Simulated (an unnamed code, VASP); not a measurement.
# Mg2B: VASP beside the unnamed code

Wanted: the spread between two codes on one cell, functional and k mesh. The cell is generated by rule, not measured, and may not be a known phase. The cell is taken from a series of runs on this material, whose earlier steps may have relaxed, scaled, displaced or heated it; both programs get it as it stands.

Method: plane waves, with VASP 6.6.1 beside it; PBEsol, in the unnamed code.

The structure was built from a prototype and need not be the compound's stable phase.

### Step 1. Set-up

The structure is cubic, space group Fm-3m (No. 225). Conventional cell: a = 5.701 Å, b = 5.701 Å, c = 5.701 Å, α = 90.00°, β = 90.00°, γ = 90.00°. Nearest to Mg lie 4 B at 2.47 Å. Nearest to B lie 8 Mg at 2.47 Å. Farther neighbours are not listed.

### Step 2. The unnamed code: zone-centre phonons, PBEsol

The unnamed code runs on its default PAW (the set named soft_2) files.

Second derivatives magnify differences that forces hide, and they need a tight electronic threshold.

input.yaml

```yaml
crystal:
  lattice:
    - [0.0, 2.8504500688, 2.8504500688]
    - [2.8504500688, 0.0, 2.8504500688]
    - [2.8504500688, 2.8504500688, 0.0]
  atoms:
    - { symbol: Mg, position: [0.25, 0.25, 0.25] }
    - { symbol: Mg, position: [0.75, 0.75, 0.75] }
    - { symbol: B, position: [0.0, 0.0, 0.0] }
kpoints:
  mp_grid: { grid: [12, 12, 12] }
hamiltonian:
  xc: pbesol
scf:
  occupations: { method: methfessel_paxton, width: 0.2 }
output:
  eigenvalues: true
phonons:
  method: dfpt
  qmesh: [4, 4, 4]
  temperatures: { t_max: 1000, t_step: 50 }
  qpath:
    path:
      - [[0.0, 0.0, 0.0], [0.5, 0.0, 0.5], [0.625, 0.25, 0.625]]
      - [[0.375, 0.375, 0.75], [0.0, 0.0, 0.0], [0.5, 0.5, 0.5], [0.5, 0.25, 0.75], [0.5, 0.0, 0.5]]
    npoints: 10
```

The run is started by

```console
$ dft run input.yaml --threads 4 --pin off --max-ram 8192MiB --backend cpu --events-out ev --progress --plain --runs-dir out
```

Numbers of over 12 decimals in the logs are rounded to 6 here.

What it wrote:

```text
Engine: dft, aarch64-unknown-linux-gnu
Pseudopotentials: kind: paw
Pseudopotential: Mg, paw, valence charge 10, recommended cutoff 420 eV (normal), Mg.paw
Pseudopotential: B, paw, valence charge 3, recommended cutoff 420 eV (normal), B.paw
Functional definition: PBEsol
  exchange = pbesol_x
  correlation = pbesol_c
Crystal: 3 atoms, lattice volume = 46.320 Å³
Basis set: ecut = 420 eV, 893 PW (Γ), exchange–correlation on 54×54×54 points (8 copies of the dense FFT grid, shifted against one another)
Bands: 16, of which v1, the nominal top of the filled ones, is band 12 counted from 1 (11 counted from 0)
Symmetry: 48 space group operations
k-points: 72 of 1728
Non-local potential: Mg, projectors of the file, l = 0: 3, l = 1: 2, l = 2: 1
Non-local potential: B, projectors of the file, l = 0: 2, l = 1: 2, l = 2: 1
PAW form: soft (Blöchl's): semilocal exchange-correlation on the pseudo side does not see the compensation charge
PAW frozen core: Mg, regenerated for the run's functional, and the local potential with it (the file was generated under x = pbe(κ = 0.804, μ = 0.219515), c = pbe(β = 0.066725))
PAW frozen core: B, regenerated for the run's functional, and the local potential with it (the file was generated under x = pbe(κ = 0.804, μ = 0.219515), c = pbe(β = 0.066725))
PAW one-centre angular grid: Mg, 110 points (default); XC on 64 Gauss nodes
PAW one-centre angular grid: B, 110 points (default); XC on 64 Gauss nodes
Initial density: superposition of atomic densities (neutral atoms: chi_scale 0, normalization atom), corrected by the library's trained network
Initial wavefunctions: pseudopotential atomic-orbital guess
Functional: x = pbesol(κ = 0.804, μ = 0.123457), c = pbesol(β = 0.046)
SCF iter   1: F=—  HF=-3975.677659 eV  |F-HF|=—  |Δ(HF+E_count)|=         —  Δρ=6.01e-3  dr2=3.39e-2  ethr=1.77e-3  ⟨swp⟩=5.0  Hψ=5150  notcnv=0
preconditioner: auto → Kerker (q_TF=auto, 2.428 Å⁻¹)  [metal: Δε(μ)=0.021 eV  Ē_g=8.132 eV  σ=0.200 eV  W_gap=0.09  n_scr=14 (ndim 8)  ℏωp=14.4 eV  f_vac=0.000  D(μ)=1.78/eV (n_scr^D=14)]
SCF iter   2: F=—  HF=-3975.670116 eV  |F-HF|=—  |Δ(HF+E_count)|=   7.54e-3  S|Δr|=    0.00e0  Δρ=3.12e-3  dr2=9.58e-3  ethr=1.48e-4  ⟨swp⟩=1.0  Hψ=1731  notcnv=0
SCF iter   3: F=—  HF=-3975.667406 eV  |F-HF|=—  |Δ(HF+E_count)|=   2.71e-3  S|Δr|=    0.00e0  Δρ=6.64e-4  dr2=2.86e-4  ethr=4.16e-5  ⟨swp⟩=2.0  Hψ=1369  notcnv=0
SCF iter   4: F=—  HF=-3975.667385 eV  |F-HF|=—  |Δ(HF+E_count)|=   2.03e-5  S|Δr|=    0.00e0  Δρ=2.69e-4  dr2=2.56e-5  ethr=1.24e-6  ⟨swp⟩=2.4  Hψ=2025  notcnv=0
SCF iter   5: F=—  HF=-3975.667369 eV  |F-HF|=—  |Δ(HF+E_count)|=   1.64e-5  S|Δr|=    0.00e0  Δρ=8.86e-5  dr2=5.86e-6  ethr=1.11e-7  ⟨swp⟩=2.0  Hψ=1728  notcnv=0
SCF iter   6: F=—  HF=-3975.667372 eV  |F-HF|=—  |Δ(HF+E_count)|=   2.74e-6  S|Δr|=    0.00e0  Δρ=3.45e-5  dr2=3.75e-7  ethr=2.55e-8  ⟨swp⟩=2.0  Hψ=1970  notcnv=0
SCF iter   7: F=—  HF=-3975.667371 eV  |F-HF|=—  |Δ(HF+E_count)|=   1.05e-6  S|Δr|=    0.00e0  Δρ=5.17e-6  dr2=1.25e-8  ethr=1.63e-9  ⟨swp⟩=2.0  Hψ=1728  notcnv=0
SCF iter   8: F=—  HF=-3975.667371 eV  |F-HF|=—  |Δ(HF+E_count)|=   2.60e-9  S|Δr|=    0.00e0  Δρ=7.03e-7  dr2=1.83e-10  ethr=5.43e-11  ⟨swp⟩=2.9  Hψ=1892  notcnv=0
SCF iter   9: F=-3975.667371 eV  HF=-3975.667371 eV  |F-HF|=4.55e-13  |Δ(HF+E_count)|=  6.23e-11  S|Δr|=    0.00e0  Δρ=1.03e-7  dr2=2.86e-12  ethr=1.00e-12  ⟨swp⟩=4.1  Hψ=5060  notcnv=0
SCF 1 converged in 9 iterations: F = -3975.667371 eV  dr2 = 2.86e-12
  greatest PAW one-centre occupation: 1.000 electrons in one spin orbital (limit 2), on the Mg atom at site 1 (counted from 0), in its partial waves of l = 0
phonons: the bands overlap, so this run is a metal and interpolates without the dipole-dipole term. If the crystal is really an insulator or semiconductor, its LO-TO splitting is missing
NSCF: frozen V_eff on 72 k-points
NSCF: frozen V_eff on 163 k-points
DFPT response loops at q = (0, 0, 0) (fractional): preconditioner auto → Kerker (q_TF=auto, 2.428 Å⁻¹) (partly filled bands, converged f_vac=0.000); β = 1.00, the filter's whole step (`scf.mixing.beta` (0.50) is not read by the response loops under this deck's `scf.mixing.preconditioner`; to damp them name `kerker` or `kerker_dos`, under which they read `scf.mixing.beta`, and type it under 1.00, their step now; both keys bind the ground state too); Broyden in place of MSR1
NSCF: frozen V_eff on 1872 k-points
DFPT response loops at q = (0, 0, 0.25) (fractional): mixed as the last ones told, above
NSCF: frozen V_eff on 952 k-points
DFPT response loops at q = (0, 0, -0.5) (fractional): mixed as the last ones told, above
NSCF: frozen V_eff on 1020 k-points
DFPT response loops at q = (0, 0.25, 0.25) (fractional): mixed as the last ones told, above
NSCF: frozen V_eff on 3456 k-points
DFPT response loops at q = (0, 0.25, -0.5) (fractional): mixed as the last ones told, above
NSCF: frozen V_eff on 1872 k-points
DFPT response loops at q = (0, 0.25, -0.25) (fractional): mixed as the last ones told, above
NSCF: frozen V_eff on 560 k-points
DFPT response loops at q = (0, -0.5, -0.5) (fractional): mixed as the last ones told, above
NSCF: frozen V_eff on 1020 k-points
DFPT response loops at q = (0.25, -0.5, -0.25) (fractional): mixed as the last ones told, above
SCF converged after 9 iterations
Stability not checked: this state was not tested for a lower state beside it, because cold or Methfessel-Paxton smearing, or corrected tetrahedra, fill the levels in a way that the test cannot read (fill_not_monotonic; see scf.lower_state_search)
Free energy (F): -3975.667371 eV
Harris-Foulkes:  -3975.667371 eV  (|F-HF|=4.55e-13)
Internal energy: -3975.664503 eV  (E = F + TS)
E sigma→0 (E₀):  -3975.666654 eV
Entropy (-TS):   -0.002868 eV (-0.956 meV/atom)
Fermi energy:    6.428391 eV
--- Per-component energies (eV) ---
  E_band       = -668.905710
  E_kinetic    = 196.206696
  E_local      = -3184.316881  (includes V_loc(G=0)·N_el)
  E_nonlocal   = 204.441430
  E_hartree    = 1139.767648
  E_xc         = -88.511747
  E_vxc        = -111.485273  (∫ρ·V_xc dr)
  E_paw        = -636.416279  (= ΣΔE_a)
  E_vpaw       = -53.286979  (= ΣTr[D̂ρ^β])
  E_aug_tail   = -0.000010  (compensation charges beyond the density's cutoff)
  E_ewald      = -1606.967796
  E_core_change = 0.132435  (= ΣΔE_core)
  E_smearing   = -0.002868  (= −TS)
  E_closure    = 0.000000  (closes the sum)
  Σ components = -3975.667371   (vs F -3975.667371, Δ=0.00e0)
--- Band table (eV; the first three rows and the last of 72) ---
  k-point 0: bands = [... 8 lower, -2.2544, 7.3541, 7.3541, 7.3541, 10.2189, 11.8212, 11.8212, 11.8212]
  k-point 1: bands = [... 8 lower, -2.1715, 6.8429, 7.2998, 7.2998, 10.4857, 11.8952, 11.9474, 11.9474]
  k-point 2: bands = [... 8 lower, -1.9261, 5.7763, 7.1663, 7.1663, 10.6867, 12.1464, 12.1464, 12.2825]
  k-point 71: bands = [... 8 lower, 0.7489, 3.6851, 3.6851, 4.3819, 10.0921, 12.5687, 12.8257, 12.8257]
--- Phonons (Γ-DFPT): 2 representative perturbations + reference (Σ response iterations 6) ---
  ASR residual: 4.720e-5 → 0.000e0 eV/Å²; symmetrization residual: 1.068e-6 eV/Å²
  ASR residual per site (eV/Å²): 3.21e-5 3.21e-5 4.72e-5
  Γ frequencies (cm⁻¹): 0.00 0.00 0.00 311.91 311.91 311.91 412.52 412.52 412.52
--- Phonons (arbitrary-q DFPT): 8 irreducible q on the 4×4×4 mesh ---
  q = [0.0000, 0.0000, 0.0000] (star 1, of the zone-centre solve; hermiticity 3.73e-7, symmetrization 1.19e-13): -0.00 0.00 0.00 311.91 311.91 311.91 412.52 412.52 412.52
  q = [0.0000, 0.0000, 0.2500] (star 8, 2 solved perturbations on 936 of 1728 k-point pairs; hermiticity 2.01e-7, symmetrization 1.23e-12): 128.12 128.12 166.10 294.75 295.65 295.65 414.87 414.87 418.32
  q = [0.0000, 0.0000, -0.5000] (star 4, 2 solved perturbations on 476 of 1728 k-point pairs; hermiticity 1.57e-7, symmetrization 3.08e-11): 213.77 213.77 236.45 255.80 255.80 267.94 419.77 419.77 455.91
  q = [0.0000, 0.2500, 0.2500] (star 6, 4 solved perturbations in 1608 linear systems a pass and spin channel, the states on 510 of 1728 k-point pairs; hermiticity 3.15e-7, symmetrization 4.02e-12): 108.55 108.55 232.50 233.03 315.43 315.43 418.41 418.41 426.94
  q = [0.0000, 0.2500, -0.5000] (star 24, 4 solved perturbations in 5328 linear systems a pass and spin channel, the states on 1728 of 1728 k-point pairs; hermiticity 3.00e-7, symmetrization 2.95e-11): 158.89 173.64 183.52 293.48 302.15 311.19 420.89 421.93 444.13
  q = [0.0000, 0.2500, -0.2500] (star 12, 4 solved perturbations in 2892 linear systems a pass and spin channel, the states on 936 of 1728 k-point pairs; hermiticity 1.89e-7, symmetrization 3.99e-12): 123.10 220.30 245.10 246.05 256.14 323.82 412.93 418.54 433.92
  q = [0.0000, -0.5000, -0.5000] (star 3, 4 solved perturbations in 886 linear systems a pass and spin channel, the states on 280 of 1728 k-point pairs; hermiticity 3.13e-7, symmetrization 1.03e-10): 113.12 144.74 144.74 316.00 317.83 317.83 424.23 424.23 454.09
  q = [0.2500, -0.5000, -0.2500] (star 6, 4 solved perturbations in 1544 linear systems a pass and spin channel, the states on 510 of 1728 k-point pairs; hermiticity 2.12e-7, symmetrization 5.84e-11): 117.46 140.17 254.86 254.86 321.58 330.38 426.08 429.76 429.76
  sum rule: each row above includes the acoustic sum rule's correction from the zone centre's row sums; it moved no ω² by more than (1.09 cm⁻¹)²
  mesh force constants: q→R imaginary residual 5.05e-18; ASR residual 4.720e-5 → 0.000e0 eV/Å²; symmetrization residual 5.329e-15 eV/Å²
  interpolated dispersion: 62 rows × 9 modes
  density of states and harmonic sums: on the 20×20×20 q-mesh, interpolated from the force constants of a 4×4×4 supercell (no non-analytic term)
  largest difference from the sums on the solved wave vectors: F 1.14e-2 eV, S 1.54e-5 and C_V 4.01e-6 eV/K
  zero-point energy: 0.165186 eV/cell   skipped modes (ω ≤ 0): 3   left out of the sums: 4.17e-5 of the cell's modes: C_V's classical limit lies that fraction below 3 k_B per atom; for a crystal, a wire or a layer, F and S can be off by more, and a phonons.interpolated_qmesh denser along its periods is the remedy for the sampling
```

The job ended after 4.6 min (4 threads of Arm Neoverse V1, shared host; peak memory 2.7 GiB).

(Part 1 of 2 ends here.)

[Lines on the potential files, build, host, timing and source positions are cut from VASP's logs without a mark.]

[Logs are printed without paths, hosts, clocks, repeated set-up lines and the standing remarks that a program may print on its own settings, such as how far it seeks lower states.]

[Hosts, paths, dates, database ids (printed as entryN), source tags and the programs' standing remarks are cut or masked in the printed files.]

[VASP runs that did not converge can be left out without a line of their own.]
